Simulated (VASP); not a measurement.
These are PBE GGA, VASP's PBE PAW potentials (set 64) (plane waves; VASP) values and carry that method's errors.

VASP ran on this input.

File KPOINTS:
```
Automatic mesh
0
Gamma
4 4 4
0 0 0
```

### INCAR
```
SIGMA = 0.05
LMAXMIX = 4   # l cut-off of mixed one-centre charges
ISMEAR = 0   # Gaussian
LCHARG = F
EDIFF = 1E-6   # SCF stop (eV)
ALGO = Normal   # blocked Davidson
PREC = Accurate
ENCUT = 400
LASPH = T   # aspherical one-centre terms
LREAL = Auto
LWAVE = T
NELM = 100   # most electronic steps
SYSTEM = Ga8As3P5
GGA = PE   # PBE
```

**POSCAR**
```
Ga8As3P5
1
   -0.0015789485     5.5924302564     5.5924302564
    5.5908513079     0.0000000000     5.5908513079
    5.5908513079     5.5908513079     0.0000000000
Ga P As
8 5 3
Direct
  0.0004444017   0.9998518661   0.9998518661
  0.0074321986   0.9978653632   0.4973512191
  0.0074321986   0.4973512191   0.9978653632
  0.0074321986   0.4973512191   0.4973512191
  0.4948007236   0.0049821693   0.0049821693
  0.4948007236   0.0049821693   0.4952349379
  0.4948007236   0.4952349379   0.0049821693
  0.4925620741   0.5024793087   0.5024793087
  0.1249861977   0.1250428241   0.1250428241
  0.1249861977   0.1250428241   0.6249281541
  0.1249861977   0.6249281541   0.1250428241
  0.1248435535   0.6250521489   0.6250521489
  0.6248820512   0.1250393163   0.1250393163
  0.6252035199   0.1247169950   0.6250397425
  0.6252035199   0.6250397425   0.1247169950
  0.6252035199   0.6250397425   0.6250397425
```

POTCAR, in this order: Ga_d P As (PBE.64 set). Program: vasp_std.

Output of the run:

### OSZICAR
```
       N       E                     dE             d eps       ncg     rms          rms(c)
DAV:   1     0.141262757455E+04    0.14126E+04   -0.53257E+04  2436   0.208E+03
DAV:   2     0.214069438844E+03   -0.11986E+04   -0.11607E+04  2380   0.602E+02
DAV:   3    -0.479269586650E+02   -0.26200E+03   -0.24606E+03  2704   0.192E+02
DAV:   4    -0.705852408390E+02   -0.22658E+02   -0.22243E+02  2680   0.560E+01
DAV:   5    -0.720168630571E+02   -0.14316E+01   -0.14233E+01  3274   0.144E+01    0.103E+01
DAV:   6    -0.704090597422E+02    0.16078E+01   -0.35469E+00  3194   0.146E+01    0.618E+00
DAV:   7    -0.702716677637E+02    0.13739E+00   -0.16314E+00  2612   0.527E+00    0.251E+00
DAV:   8    -0.702719245335E+02   -0.25677E-03   -0.29891E-01  2682   0.962E+00    0.352E-01
DAV:   9    -0.702783560797E+02   -0.64315E-02   -0.82155E-02  2720   0.234E+00    0.209E-01
DAV:  10    -0.702781513937E+02    0.20469E-03   -0.17028E-02  3018   0.103E+00    0.112E-01
DAV:  11    -0.702790189767E+02   -0.86758E-03   -0.42052E-03  2464   0.587E-01    0.638E-02
DAV:  12    -0.702793159499E+02   -0.29697E-03   -0.96791E-04  2638   0.323E-01    0.193E-02
DAV:  13    -0.702793772245E+02   -0.61275E-04   -0.37721E-04  3224   0.122E-01    0.159E-02
DAV:  14    -0.702793853095E+02   -0.80850E-05   -0.43685E-05  2748   0.561E-02    0.840E-03
DAV:  15    -0.702793887110E+02   -0.34015E-05   -0.19432E-05  2530   0.345E-02    0.232E-03
DAV:  16    -0.702793893643E+02   -0.65336E-06   -0.42474E-06  2184   0.142E-02
   1 F= -.70279389E+02 E0= -.70279389E+02  d E =-.159995E-11
```

**OUTCAR**
```
------------------------ aborting loop because EDIFF is reached ----------------------------------------
  FORCE on cell =-STRESS in cart. coord.  units (eV):
  Direction    XX          YY          ZZ          XY          YZ          ZX
  --------------------------------------------------------------------------------------
  Total       -0.1103961     -0.1103961     -0.1103961      0.0212261     -0.0212261      0.0212261
  in kB       -0.5058440     -0.5058440     -0.5058440      0.0972597     -0.0972597      0.0972597
  external PRESSURE =      -0.5058440 kB  Pullay stress =       0.0000000 kB
  volume of cell :      349.66
      direct lattice vectors                 reciprocal lattice vectors
    -0.001578948  5.592430256  5.592430256    -0.089393949  0.089393949  0.089393949
     5.590851308  0.000000000  5.590851308     0.089419195 -0.089419195  0.089444442
     5.590851308  5.590851308  0.000000000     0.089419195  0.089444442 -0.089419195
 POSITION                                       TOTAL-FORCE (eV/Angst)
 -----------------------------------------------------------------------------------
     11.18005      5.59251      5.59251        -0.001636      0.001636      0.001636
      8.35952      2.82218      5.62048        -0.002210      0.002210      0.010269
      8.35952      5.62048      2.82218        -0.002210      0.010269      0.002210
      5.56122      2.82218      2.82218        -0.010269      0.002210      0.002210
      0.05493      2.79499      2.79499         0.020162     -0.007169     -0.007169
      2.79586      5.53592      2.79499         0.007169     -0.020162     -0.007169
      2.79586      2.79499      5.53592         0.007169     -0.007169     -0.020162
      5.61780      5.56391      5.56391         0.011305     -0.011305     -0.011305
      1.39799      1.39807      1.39807        -0.001593     -0.001281     -0.001281
      4.19278      4.19286      1.39807         0.001281      0.001593     -0.001281
      4.19278      1.39807      4.19286         0.001281     -0.001281      0.001593
      6.98895      4.19275      4.19275         0.003375     -0.003375     -0.003375
      1.39717      4.19369      4.19369        -0.006072      0.006072      0.006072
      4.19079      6.99091      4.19368        -0.012985      0.012985      0.001783
      4.19079      4.19368      6.99091        -0.012985      0.001783      0.012985
      6.98802      6.99091      6.99091        -0.001783      0.012985      0.012985
 -----------------------------------------------------------------------------------
    total drift:                               -0.008807      0.008853      0.008851
  FREE ENERGIE OF THE ION-ELECTRON SYSTEM (eV)
  ---------------------------------------------------
  free  energy   TOTEN  =       -70.2793893643 eV

  energy  without entropy=      -70.2793893643  energy(sigma->0) =      -70.27938936
```
(Selected blocks of OUTCAR.)
